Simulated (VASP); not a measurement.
Set up this calculation in VASP 6.6.1, as the native input.

```
Task                   : single point
Functional             : PBE
Potentials or basis    : VASP PAW PBE potentials, release 64 (Hg, P, S)
Cutoff                 : 520 eV
k mesh                 : 4 × 5 × 3, shifted
Occupations            : methfessel-paxton, width 0.1534 eV
Spin                   : no spin polarisation
Dipole correction      : no
Further INCAR settings : ALGO = Fast; EDIFF = 1e-06; NBANDS = 32
```

The structure of HgPS lies in POSCAR:

```
HgPS
1.0
    0.0247786200      0.0149759400      5.0689552000
    3.7801706800     -0.0338512000      0.0180293300
    1.8192092100      6.2357821600     -2.5066360100
Hg P S
2 2 2
Direct
    0.6064520000      0.9216540000      0.2407170000
    0.3400280000      0.0359630000      0.7210310000
    0.3521550000      0.3834350000      0.9857780000
    0.7660610000      0.4375400000      0.0247840000
    0.2279900000      0.7654480000      0.4542490000
    0.7558130000      0.2157960000      0.5831050000
```

The cell was built by a generator and needn't be a form met in nature.

One way to write it, as run:

INCAR

```
  ALGO = Fast
  EDIFF = 1E-6
  ENCUT = 520
  GGA = PE
  ISIF = 2
  ISMEAR = 1
  LASPH = T
  LCHARG = T
  LELF = T
  LREAL = F
  LVHAR = T
  LWAVE = F
  NBANDS = 32
  NELM = 100
  PREC = Accurate
  SIGMA = 0.1534
```

KPOINTS

```
Automatic mesh
0
Gamma
  4 5 3
  0 0.5 0
```

Potentials or basis: VASP PAW PBE potentials, release 64 (Hg, P, S).

Run with:

```console
$ cat potpaw_PBE.64/Hg/POTCAR potpaw_PBE.64/P/POTCAR potpaw_PBE.64/S/POTCAR > POTCAR
$ mpirun -np 1 vasp_std > vasp.out
```

It gave:

```
Pressure               : 17.3 GPa
Largest force          : 7.211 eV/Å
Band gap on the k mesh : none (metal or under the smearing width)
```

Caveat: so large a pressure means that the cell lies far from this level's equilibrium, or that cutoff or potentials fall short; forces of over 1 eV/Å show positions far from the minimum, so gaps and moduli don't describe the material at rest.

Wall time 100 s on 1 thread of Intel(R) Xeon(R) Platinum 8259CL CPU @ 2.50GHz (Skylake/Cascade Lake), with other jobs on the host, peak memory 0.3 GiB.
